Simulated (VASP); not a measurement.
```
CELL_PARAMETERS angstrom
      0.00000     3.30524     3.26031
      3.25909     0.00000     3.26031
      3.25909     3.30524     0.00000
ATOMIC_POSITIONS crystal
  Na 0.25000 0.25000 0.25000
  Na 0.75000 0.75000 0.75000
  S  0.98866 0.01134 0.01134
```

All values below come from PBE GGA, VASP's PBE PAW potentials (set 64) (plane waves; VASP). Numerical set-up: 400 eV cut-off, 5×5×5 Γ-centred mesh, Gaussian smearing of 0.050 eV, potentials Na_pv S.

Q: Give the force on each atom (eV/Å).

A: 
```json
[
 {"atom": "Na1", "Fx": "0.104", "Fy": "0.000", "Fz": "0.000"},
 {"atom": "Na2", "Fx": "0.104", "Fy": "0.000", "Fz": "0.000"},
 {"atom": "S3", "Fx": "-0.207", "Fy": "0.000", "Fz": "0.000"}
]
```

Q: Give the stress tensor in GPa (positive for a compressed cell).

A: 
```
 0.26   0.00   0.00
 0.00  -0.22   0.00
 0.00   0.00   0.31
```
The pressure is its mean diagonal, 0.11 GPa.

The compound is Na2S in the antifluorite structure. The cell was not relaxed at this level, atoms are displaced from their ideal sites.
